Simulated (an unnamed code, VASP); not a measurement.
# HfO2 in two plane-wave programs, part 2 of 2

Aim: how closely do two programs agree when they are given the same cell, functional and k mesh? The cell is taken from a series of runs on this material, whose earlier steps may have relaxed, scaled, displaced or heated it; both programs get it as it stands.

VASP 6.6.1 and the unnamed code.

So far. Step 3 (VASP: single point, PBEsol, pair 1): The run ends at a pressure of -5.66 GPa, with forces up to 2.2 eV/Å.

## 6. VASP: single point, PBEsol, pair 2

Level of this step: PBEsol; plane waves and PAW (Hf_pv, O) (VASP).

A single point takes one fixed geometry, so differences don't come from the geometry; what else differs is listed under the comparison.

Contents of INCAR:

```
SYSTEM = HfO2
PREC = Accurate
ENCUT = 520
EDIFF = 1E-06
NELM = 120
ISMEAR = 0
SIGMA = 0.02
LREAL = .FALSE.
ALGO = Normal
GGA = PS
NBANDS = 17
LASPH = .TRUE.
LORBIT = 11
LWAVE = .FALSE.
LCHARG = .FALSE.
ISIF = 2
LDIPOL = .TRUE.
IDIPOL = 3
DIPOL = 0.5 0.5 0.348
LVHAR = .TRUE.
GGA_COMPAT = .FALSE.
EFERMI = MIDGAP
NELMDL = -8
KPAR = 2
```

Contents of POSCAR:

```
HfO2
1.0
    3.0837656031      0.0000000000      0.0000000000
   -1.5418828015      2.6706193516      0.0000000000
    0.0000000000      0.0000000000     28.7000000000
Hf O
1 2
Direct
    0.3333333333      0.6666666667      0.3484320557
    0.6666666666      0.3333333334      0.3887651227
    0.6666666666      0.3333333334      0.3080989888
```

Contents of KPOINTS:

```
Automatic mesh
0
Gamma
12 12 1
0 0 0
```

Potentials, in the order of the species: Hf_pv and O (PBE family, release 64).

Command:

```
$ mpirun -np 2 vasp_std
```

Numbers of over 12 decimals in the logs are rounded to 6 here.

The log of the run:

```text
[banner, memory and clock lines left out]
running    2 mpi-ranks, on    1 nodes
[...]
[... a notice as in an earlier step ...]

 LDA part: xc-table for (Slater+PW92), standard interpolation
 POSCAR, INCAR and KPOINTS ok, starting setup
[...]
entering main loop
       N       E                     dE             d eps       ncg     rms          rms(c)
DAV:   1     0.141361727624E+03    0.14136E+03   -0.10360E+04   798   0.958E+02
DAV:   2    -0.150116228889E+02   -0.15637E+03   -0.15011E+03   870   0.221E+02
DAV:   3    -0.339597263118E+02   -0.18948E+02   -0.18884E+02   825   0.789E+01
DAV:   4    -0.342693163016E+02   -0.30959E+00   -0.30866E+00   947   0.111E+01
[...]
DAV:  24    -0.293284691820E+02   -0.26777E-05   -0.75192E-08   682   0.787E-04    0.129E-04
DAV:  25    -0.293284702879E+02   -0.11059E-05   -0.12203E-08   587   0.376E-04    0.233E-04
DAV:  26    -0.293284706420E+02   -0.35409E-06   -0.30626E-09   542   0.214E-04
   1 F= -.29328471E+02 E0= -.29328471E+02  d E =0.000000E+00
```

Hardware: 2 MPI ranks of AMD EPYC 9R45 (Zen 5), shared host.

From OUTCAR (step 6):

```text
  Total       -0.4558571     -0.4558571     -0.3679332     -0.0000000      0.0000000      0.0000000
  in kB       -3.0900395     -3.0900395     -2.4940451     -0.0000000      0.0000000      0.0000000
  external PRESSURE =      -2.8913747 kB  Pullay stress =       0.0000000 kB

 POSITION                                       TOTAL-FORCE (eV/Angst)
 -----------------------------------------------------------------------------------
     -0.00000      1.78041     10.00000         0.000000     -0.000000      0.000000
      1.54188      0.89021     11.15756        -0.000000      0.000000     -0.136146
      1.54188      0.89021      8.84244        -0.000000      0.000000      0.136146
 -----------------------------------------------------------------------------------
    total drift:                                0.000001     -0.000000      0.000029

  FREE ENERGIE OF THE ION-ELECTRON SYSTEM (eV)
  ---------------------------------------------------
  free  energy   TOTEN  =       -29.3284706420 eV

  energy  without entropy=      -29.3284706420  energy(sigma->0) =      -29.32847064

[... 3 further parts left out ...]
[key lines of the parts left out:]
E-fermi :  -5.5943
```

The run ends at a pressure of -0.29 GPa, with forces up to 0.14 eV/Å.

## 7. The unnamed code: single point, PBEsol, pair 2

The same cell, functional, mesh and smearing now go to the unnamed code, which takes its cutoff from its data sets.

The cell is taken from a series of runs on this material, whose earlier steps may have relaxed, scaled, displaced or heated it; both programs get it as it stands.

Contents of input.yaml:

```yaml
crystal:
  lattice:
    - [3.0837656031, 0.0, 0.0]
    - [-1.5418828015, 2.6706193516, 0.0]
    - [0.0, 0.0, 28.7]
  atoms:
    - { symbol: Hf, position: [0.3333333333, 0.6666666667, 0.3484320557] }
    - { symbol: O, position: [0.6666666667, 0.3333333333, 0.3887651227] }
    - { symbol: O, position: [0.6666666667, 0.3333333333, 0.3080989888] }
  periodic: [true, true, false]
kpoints:
  mp_grid: { grid: [12, 12, 1] }
hamiltonian:
  xc: pbesol
scf:
  occupations: { method: gaussian, width: 0.02 }
output:
  forces: true
  stress: true
  eigenvalues: true
```

Command:

```
$ dft run input.yaml --threads 8 --pin off --max-ram 14336MiB --backend cpu --events-out ev --progress --plain --runs-dir out
```

The log of the run:

```text
[...]
Crystal: 3 atoms, lattice volume = 236.361 Å³
Basis set: ecut = 420 eV, 4607 PW (Γ), exchange–correlation on 48×48×384 points (8 copies of the dense FFT grid, shifted against one another)
Bands: 23, of which v1, the nominal top of the filled ones, is band 19 counted from 1 (18 counted from 0)
Symmetry: 12 space group operations
[...]
--- Band table (eV; the first three rows and the last of 19) ---
  k-point 0: bands = [... 15 lower, -11.3958, -9.9747, -9.9747, -8.4472, -4.5762, -2.8023, -1.9905, -1.9905]
  k-point 1: bands = [... 15 lower, -11.2862, -10.0867, -10.0696, -8.3831, -4.4589, -2.9422, -1.9504, -1.6779]
  k-point 2: bands = [... 15 lower, -10.9876, -10.3480, -10.3145, -8.2859, -4.8177, -2.2676, -1.9301, -1.8121]
  k-point 18: bands = [... 15 lower, -11.0605, -10.8519, -9.6828, -8.4809, -6.1267, -3.1635, -0.3716, 0.7564]
[key lines of the parts left out:]
SCF converged after 7 iterations
Free energy (F): -16722.836840 eV
Fermi energy:    -7.223930 eV
P = ½ c Tr σ = 0.0014 N/m
```

The job ended after 1.8 s (8 threads of Arm Neoverse V1, shared host; peak memory 0.6 GiB).

## 8. Comparison

What differs besides the data sets and the points named for the pairs above, as far as they apply: the data sets hold 38 valence electrons in the unnamed code (on its default PAW (the set named soft_2) files) and 22 in VASP. Total energies have different zeros and are not compared.

Compared:

| quantity | unnamed code | VASP | difference |
| --- | --- | --- | --- |
| gap on the k mesh (eV) | 2.004 | 1.970 | +0.034 |

Forces (eV/Å; atoms numbered as in POSCAR):

| atom | unnamed code x, y, z | VASP x, y, z |
| --- | --- | --- |
| Hf1 | 0.000, 0.000, 0.000 | 0.000, 0.000, 0.000 |
| O2 | 0.000, 0.000, -0.001 | 0.000, 0.000, -0.136 |
| O3 | 0.000, 0.000, 0.001 | 0.000, 0.000, 0.136 |

The forces differ by 64 meV/Å r.m.s., where the r.m.s. force is 0.000 eV/Å in the unnamed code and 0.064 eV/Å in VASP: the atoms lie near their places of rest in the unnamed code, so a percentage would say little (all taken over all components). A gap on the mesh is an upper bound, since the band edges may lie between its points; neither run holds spin-orbit coupling, which can move the band edges of a compound of Hf. Where the cell holds vacuum, a pressure given here is an average over it and none of the material.

## 9. VASP: single point, PBEsol, pair 3

With cell and atoms fixed, the geometry can't cause a difference; cores, projectors, grids and the points listed under the comparison can.

INCAR is that of step 6.

Contents of POSCAR:

```
HfO2
1.0
    3.0837656031      0.0000000000      0.0000000000
   -1.5418828015      2.6706193516      0.0000000000
    0.0000000000      0.0000000000     28.7000000000
Hf O
1 2
Direct
    0.3333333333      0.6666666667      0.3484320557
    0.6741555662      0.3483111324      0.3887651227
    0.6591777671      0.3183555343      0.3080989888
```

KPOINTS is that of step 6.

Command:

```
$ mpirun -np 2 vasp_std
```

The log of the run:

```text
[... set-up lines as in an earlier step ...]
 entering main loop
       N       E                     dE             d eps       ncg     rms          rms(c)
DAV:   1     0.144074288462E+03    0.14407E+03   -0.10359E+04  1806   0.959E+02
DAV:   2    -0.153330035934E+02   -0.15941E+03   -0.15306E+03  2029   0.219E+02
DAV:   3    -0.339876648318E+02   -0.18655E+02   -0.18589E+02  1889   0.792E+01
DAV:   4    -0.342647550194E+02   -0.27709E+00   -0.27627E+00  2221   0.108E+01
[...]
DAV:  25    -0.293312949746E+02   -0.28487E-05   -0.69168E-08  1581   0.723E-04    0.222E-04
DAV:  26    -0.293312963781E+02   -0.14034E-05   -0.23261E-08  1511   0.429E-04    0.141E-04
DAV:  27    -0.293312966478E+02   -0.26977E-06   -0.18226E-09  1224   0.179E-04
   1 F= -.29331297E+02 E0= -.29331297E+02  d E =0.000000E+00
```

Parts of OUTCAR (step 9):

```text
  Total       -0.4082200     -0.3884529     -0.3870086     -0.0000000      0.1562234      0.0000000
  in kB       -2.7671306     -2.6331387     -2.6233484     -0.0000000      1.0589642      0.0000000
  external PRESSURE =      -2.6745392 kB  Pullay stress =       0.0000000 kB

 POSITION                                       TOTAL-FORCE (eV/Angst)
 -----------------------------------------------------------------------------------
     -0.00000      1.78041     10.00000        -0.000000     -0.028899      0.001283
      1.54188      0.93021     11.15756         0.000000      0.081830     -0.145148
      1.54188      0.85021      8.84244        -0.000000     -0.052931      0.143864
 -----------------------------------------------------------------------------------
    total drift:                                0.000000     -0.000008      0.000126

  FREE ENERGIE OF THE ION-ELECTRON SYSTEM (eV)
  ---------------------------------------------------
  free  energy   TOTEN  =       -29.3312966478 eV

  energy  without entropy=      -29.3312966478  energy(sigma->0) =      -29.33129665

[... 1 part as in an earlier step ...]

[... 2 further parts left out ...]
[key lines of the parts left out:]
E-fermi :  -5.5861
```

The run ends at a pressure of -0.27 GPa, with forces up to 0.17 eV/Å.

## 10. The unnamed code: single point, PBEsol, pair 3

The same cell, functional, mesh and smearing now go to the unnamed code, which takes its cutoff from its data sets.

The cell is taken from a series of runs on this material, whose earlier steps may have relaxed, scaled, displaced or heated it; both programs get it as it stands.

input.yaml, the sections that differ from step 7:

```yaml
crystal:
  lattice:
    - [3.0837656031, 0.0, 0.0]
    - [-1.5418828015, 2.6706193516, 0.0]
    - [0.0, 0.0, 28.7]
  atoms:
    - { symbol: Hf, position: [0.3333333333, 0.6666666667, 0.3484320557] }
    - { symbol: O, position: [0.6741555662, 0.3483111324, 0.3887651227] }
    - { symbol: O, position: [0.6591777671, 0.3183555343, 0.3080989888] }
  periodic: [true, true, false]
# kpoints, hamiltonian, scf, output: as in step 7
```

Command:

```
$ dft run input.yaml --threads 8 --pin off --max-ram 14336MiB --backend cpu --events-out ev --progress --plain --runs-dir out
```

The log of the run:

```text
[...]
Crystal: 3 atoms, lattice volume = 236.361 Å³
Basis set: ecut = 420 eV, 4607 PW (Γ), exchange–correlation on 48×48×384 points (8 copies of the dense FFT grid, shifted against one another)
Bands: 23, of which v1, the nominal top of the filled ones, is band 19 counted from 1 (18 counted from 0)
Symmetry: 2 space group operations
[...]
k-points: 43 of 144 (time reversal used)
[...]
--- Band table (eV; the first three rows and the last of 43) ---
  k-point 0: bands = [... 15 lower, -11.3921, -9.9710, -9.9709, -8.4495, -4.5750, -2.7954, -2.0284, -2.0235]
  k-point 1: bands = [... 15 lower, -11.2834, -10.0833, -10.0651, -8.3868, -4.4561, -2.9382, -1.9815, -1.7884]
  k-point 2: bands = [... 15 lower, -10.9889, -10.3449, -10.3060, -8.2925, -4.8086, -2.2825, -1.9188, -1.8318]
  k-point 42: bands = [... 15 lower, -11.2819, -10.2439, -9.9848, -8.3528, -6.1986, -2.3125, -0.9558, 0.0117]
[key lines of the parts left out:]
SCF converged after 8 iterations
Free energy (F): -16722.839557 eV
Fermi energy:    -7.214877 eV
P = ½ c Tr σ = 0.1055 N/m
```

Wall time 3.7 s (8 threads of Arm Neoverse V1, shared host); peak memory 0.68 GiB.

## 11. Comparison

What differs besides the data sets and the points named for the pairs above, as far as they apply: the data sets hold 38 valence electrons in the unnamed code (on its default PAW (the set named soft_2) files) and 22 in VASP. Total energies have different zeros and are not compared.

Both answers:

| quantity | unnamed code | VASP | difference |
| --- | --- | --- | --- |
| gap on the k mesh (eV) | 2.032 | 1.998 | +0.034 |

Forces (eV/Å; atoms numbered as in POSCAR):

| atom | unnamed code x, y, z | VASP x, y, z |
| --- | --- | --- |
| Hf1 | 0.000, -0.028, 0.001 | 0.000, -0.029, 0.001 |
| O2 | 0.000, 0.079, -0.010 | 0.000, 0.082, -0.145 |
| O3 | 0.000, -0.051, 0.009 | 0.000, -0.053, 0.144 |

The forces differ by 64 meV/Å r.m.s., which is 83.7 % of the r.m.s. force of 0.076 eV/Å (both taken over all components). A gap on the mesh is an upper bound, since the band edges may lie between its points; neither run holds spin-orbit coupling, which can move the band edges of a compound of Hf. Where the cell holds vacuum, a pressure given here is an average over it and none of the material.

## 12. Results

```
r.m.s. force difference (single point, PBEsol, pair 1) : 5.1 % of the r.m.s. force
r.m.s. force difference (single point, PBEsol, pair 2) : 64 meV/Å
r.m.s. force difference (single point, PBEsol, pair 3) : 64 meV/Å
```

In words: The r.m.s. force difference is 64 meV/Å (single point, PBEsol, pair 2), beyond the 12 meV/Å picked in this series as the mark of a large difference. The data sets hold unlike numbers of valence electrons (38 in the unnamed code and 22 in VASP), so part of the differences may come from the potentials. Single point, PBEsol, pair 1, VASP with the data sets Hf_sv and O: r.m.s. force difference goes from 52 to 32 meV/Å. What causes the difference of the single point, PBEsol, pair 2 pair stays open here. What causes the difference of the single point, PBEsol, pair 3 pair stays open here. 5 further pairs of this series are not shown here. How closely two codes agree says nothing of how well the functional describes the real material.

[Lines on the potential files, build, host, timing and source positions are cut from VASP's logs without a mark.]

[Logs are printed without paths, hosts, clocks, repeated set-up lines and the standing remarks that a program may print on its own settings, such as how far it seeks lower states.]

[Hosts, paths, dates, database ids (printed as entryN), source tags and the programs' standing remarks are cut or masked in the printed files.]

[VASP runs that did not converge can be left out without a line of their own.]
